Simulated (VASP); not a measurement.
# PaRuC2 (Amm2) in VASP: single point with PBEsol

Aim: the single point of PaRuC2 with PBEsol.

All numbers are computed with VASP 6.6.1; they aren't measurements. Logs are shortened: lines on timing, memory, paths and dates and some standing lists are left out, and cuts for length are marked.

## Step 1: The cell of the first run

The structure is orthorhombic, space group Amm2 (No. 38). Conventional cell: a = 3.459 Å, b = 4.803 Å, c = 6.261 Å, α = 90.00°, β = 90.00°, γ = 90.00°. Within 3.6 Å of Pa (site symmetry mm2) lie 8 C at 2.70 Å and 6 Ru at 2.91 to 3.06 Å and 2 Pa at 3.46 Å. Within 2.7 Å of Ru (site symmetry mm2) lie 4 C at 2.05 to 2.10 Å. Within 1.9 Å of C (site symmetry m) lie 1 C at 1.41 Å.

## Step 2: Single point, PBEsol, collinear spin (13.00 Å³/atom)

INCAR

```
SYSTEM = PaRuC2
PREC     = Accurate       ! precision mode
ENCUT    = 520            ! plane-wave cutoff, eV
EDIFF    = 1E-6           ! SCF threshold, eV
ISMEAR   = 0              ! smearing method
SIGMA    = 0.05           ! smearing width, eV
LREAL    = .False.        ! projectors in reciprocal space
LASPH    = .True.         ! aspherical terms in the spheres
NELM     = 150            ! most SCF steps
ALGO     = Normal         ! electronic algorithm
ISIF     = 2              ! what is computed and relaxed
LWAVE    = .False.        ! write WAVECAR
LCHARG   = .False.        ! write CHGCAR
ISPIN    = 2              ! spin polarisation
MAGMOM   = 0.05 0 0 0     ! initial moments
LORBIT   = 11             ! projections on sites
LMAXMIX  = 6              ! l up to which the mixer works
GGA      = PS             ! functional
NBANDS   = 30             ! bands
```

KPOINTS

```
Automatic mesh
0
Gamma
  6 6 6
  0 0 0
```

POSCAR

```
PaRuC2
1.0
    3.4585127185      0.0000000000      0.0000000000
    0.0000000000      2.4016088188      3.1304260081
    0.0000000000     -2.4016088188      3.1304260081
Pa Ru C
1 1 2
Direct
    0.0000000000      0.0123793586      0.0123793586
    0.5000000000      0.3866174427      0.3866174427
    0.5000000000      0.5549142943      0.8488889043
    0.5000000000      0.8488889043      0.5549142943
```

Potentials or basis: VASP PAW PBE potentials, release 64 (Pa, Ru_pv, C).

Run with:

```
> cat potpaw_PBE.64/Pa/POTCAR potpaw_PBE.64/Ru_pv/POTCAR potpaw_PBE.64/C/POTCAR > POTCAR
> mpirun -np 1 vasp_std > vasp.out
```

OUTCAR:

```text
SYSTEM = PaRuC2
   PREC = Accurate
   ENCUT = 520
   EDIFF = 1E-6
   ISMEAR = 0
   LREAL = .False.
   LASPH = .True.
   NELM = 150
   ISIF = 2
   ISPIN = 2
   LORBIT = 11
   GGA = PS

 ion  position               nearest neighbor table
   1  0.000  0.012  0.012-   3 2.70   4 2.70   3 2.70   4 2.70   3 2.70   4 2.70   3 2.70   4 2.70
                             2 2.91   2 2.91   2 3.06   2 3.06   2 3.06   2 3.06
   2  0.500  0.387  0.387-   3 2.05   4 2.05   3 2.10   4 2.10   1 2.91   1 2.91   1 3.06   1 3.06
                             1 3.06   1 3.06
   3  0.500  0.555  0.849-   4 1.41   2 2.05   2 2.10   1 2.70   1 2.70   1 2.70   1 2.70
   4  0.500  0.849  0.555-   3 1.41   2 2.05   2 2.10   1 2.70   1 2.70   1 2.70   1 2.70

  LATTYP: Found a base centered orthorhombic cell.
 ALAT       =     4.8032176376
 B/A-ratio  =     1.3034704002
 C/A-ratio  =     0.7200408100

  Lattice vectors:

 A1 = (   0.0000000000,   2.4016088188,  -3.1304260081)
 A2 = (   0.0000000000,   2.4016088188,   3.1304260081)
 A3 = (   3.4585127185,   0.0000000000,   0.0000000000)

Analysis of symmetry for initial positions (statically):
=====================================================================
 Subroutine PRICEL returns:
 Original cell was already a primitive cell.

 Routine SETGRP: Setting up the symmetry group for a
 base centered orthorhombic supercell.

 Subroutine GETGRP returns: Found  4 space group operations
 (whereof  4 operations were pure point group operations)
 out of a pool of  8 trial point group operations.

The static configuration has the point symmetry C_2v.

Analysis of symmetry for dynamics (positions and initial velocities):
=====================================================================
 Subroutine PRICEL returns:
 Original cell was already a primitive cell.

 Routine SETGRP: Setting up the symmetry group for a
 base centered orthorhombic supercell.

 Subroutine GETGRP returns: Found  4 space group operations
 (whereof  4 operations were pure point group operations)
 out of a pool of  8 trial point group operations.

The dynamic configuration has the point symmetry C_2v.

Analysis of structural, dynamic, and magnetic symmetry:
=====================================================================
 Subroutine PRICEL returns:
 Original cell was already a primitive cell.

 Routine SETGRP: Setting up the symmetry group for a
 base centered orthorhombic supercell.

 Subroutine GETGRP returns: Found  4 space group operations
[... 138 lines left out ...]
 spin polarized calculation
 Gauss-broadening in eV      SIGMA  =   0.05
  energy-cutoff  :      520.00
  volume of cell :       52.00
 maximum number of plane-waves:      1412
 NGX is ok and might be reduce to    28
   NGX = 13   NGY = 15   NGZ = 15

 number of electron      34.9999999 magnetization       0.0000664

 number of electron      34.9999999 magnetization      -0.0000172

 Free energy of the ion-electron system (eV)
  ---------------------------------------------------
  ext. energy  EPLUGINS =         0.00000000
  ---------------------------------------------------
  free energy    TOTEN  =       -40.34580931 eV

  energy without entropy =      -40.34112555  energy(sigma->0) =      -40.34346743

 E-fermi :  11.7169     XC(G=0): -12.8186

 val. band max:       11.7017299307   @ k =   0.3333   0.3333   0.1667
 cond. band min:      11.7248502734   @ k =   0.0000   0.3333   0.1667
 fundamental gap:      0.0231203427
 Fermi energy:        11.7168556981

 spin component 1

 k-point     1 :       0.0000    0.0000    0.0000
  band No.  band energies     occupation
      1     -31.3510      1.00000
      2     -31.3137      1.00000
      3     -30.8847      1.00000
      4     -30.4654      1.00000
      5      -6.9476      1.00000
      6      -6.9249      1.00000
[... 757 lines left out ...]
     28      17.5913      0.00000
     29      17.7925      0.00000

 [... further k-points ...]

 spin component 2

 k-point     1 :       0.0000    0.0000    0.0000
  band No.  band energies     occupation
      1     -31.3510      1.00000
      2     -31.3137      1.00000
      3     -30.8847      1.00000
      4     -30.4654      1.00000
      5      -6.9476      1.00000
      6      -6.9249      1.00000
[... 757 lines left out ...]
     28      17.5913      0.00000
     29      17.7925      0.00000

 [... further k-points ...]

 [bands above 29 left out]

------------------------ aborting loop because EDIFF is reached ----------------------------------------

  FORCE on cell =-STRESS in cart. coord.  units (eV):
  Direction    XX          YY          ZZ          XY          YZ          ZX
  --------------------------------------------------------------------------------------
  -------------------------------------------------------------------------------------
  Total       -0.0534625      0.0779281      0.0571700      0.0000000      0.0000000      0.0000000
  in kB       -1.6471560      2.4009319      1.7613813      0.0000000      0.0000000      0.0000000
  external PRESSURE =       0.8383857 kB  Pullay stress =       0.0000000 kB

 VOLUME and BASIS-vectors are now :
 -----------------------------------------------------------------------------
  energy-cutoff  :      520.00
  volume of cell :       52.00
      direct lattice vectors                 reciprocal lattice vectors
     3.458512719  0.000000000  0.000000000     0.289141629  0.000000000  0.000000000
     0.000000000  2.401608819  3.130426008     0.000000000  0.208193772  0.159722670
     0.000000000 -2.401608819  3.130426008     0.000000000 -0.208193772  0.159722670

 POSITION                                       TOTAL-FORCE (eV/Angst)
 -----------------------------------------------------------------------------------
      0.00000      0.00000      0.07751         0.000000      0.000000      0.006143
      1.72926      0.00000      2.42055         0.000000      0.000000      0.011451
      1.72926     -0.70601      4.39450         0.000000     -0.077266     -0.008797
      1.72926      0.70601      4.39450         0.000000      0.077266     -0.008797
 -----------------------------------------------------------------------------------
    total drift:                                0.000000     -0.000000      0.000246

  FREE ENERGIE OF THE ION-ELECTRON SYSTEM (eV)
  ---------------------------------------------------
  free  energy   TOTEN  =       -40.3458093126 eV

  energy  without entropy=      -40.3411255541  energy(sigma->0) =      -40.34346743

 total charge

# of ion       s       p       d       f       tot
--------------------------------------------------
    1        2.159   5.973   1.293   1.361  10.786
    2        0.412   6.364   6.166   0.000  12.942
    3        0.862   1.577   0.000   0.000   2.439
    4        0.862   1.577   0.000   0.000   2.439
--------------------------------------------------
tot          4.296  15.490   7.459   1.361  28.606

 magnetization (x)

# of ion       s       p       d       f       tot
--------------------------------------------------
    1        0.000  -0.000   0.000   0.000   0.000
    2       -0.000  -0.000  -0.000   0.000  -0.000
    3       -0.000  -0.000   0.000   0.000  -0.000
    4       -0.000  -0.000   0.000   0.000  -0.000
--------------------------------------------------
tot          0.000  -0.000   0.000   0.000   0.000
```

OSZICAR:

```text
N       E                     dE             d eps       ncg     rms          rms(c)
DAV:   1     0.342773585718E+03    0.34277E+03   -0.16444E+04  6240   0.127E+03
DAV:   2    -0.983701328187E+01   -0.35261E+03   -0.32843E+03  6420   0.354E+02
[... 10 lines left out ...]
DAV:  13    -0.403473018434E+02   -0.90922E-03   -0.31742E-03  9926   0.334E-01    0.500E-01
DAV:  14    -0.403461635650E+02    0.11383E-02   -0.19111E-03  9356   0.258E-01    0.295E-01
DAV:  15    -0.403458959869E+02    0.26758E-03   -0.49543E-04  9702   0.125E-01    0.150E-01
DAV:  16    -0.403458231397E+02    0.72847E-04   -0.13921E-04 10050   0.622E-02    0.524E-02
DAV:  17    -0.403458084868E+02    0.14653E-04   -0.56459E-05  9670   0.422E-02    0.133E-02
DAV:  18    -0.403458100069E+02   -0.15201E-05   -0.72779E-06  7940   0.181E-02    0.252E-02
DAV:  19    -0.403458093126E+02    0.69427E-06   -0.13618E-06  4274   0.722E-03
   1 F= -.40345809E+02 E0= -.40343467E+02  d E =-.468376E-02  mag=     0.0000
```

Run time: 3.3 min. Hardware: 1 thread of AMD EPYC 7R43 (Zen 3), shared host; peak memory 0.26 GiB.

Results:

* Free energy: -40.3458 eV
* Pressure: 0.1 GPa
* Largest force: 0.078 eV/Å
* Net moment: 0.00 μB per cell
* Valence electrons inside the program's atomic spheres: Pa 10.79; Ru 12.94; C 2.44

Forces on the atoms (eV/Å):
```
Pa   0.000  0.000  0.006
Ru   0.000  0.000  0.011
C    0.000 -0.077 -0.009
C    0.000  0.077 -0.009
```

Caveat: the PAW data sets were made with another functional, which shifts forces and pressure a little; spin-orbit coupling is left out, which moves the levels of the heavy elements.
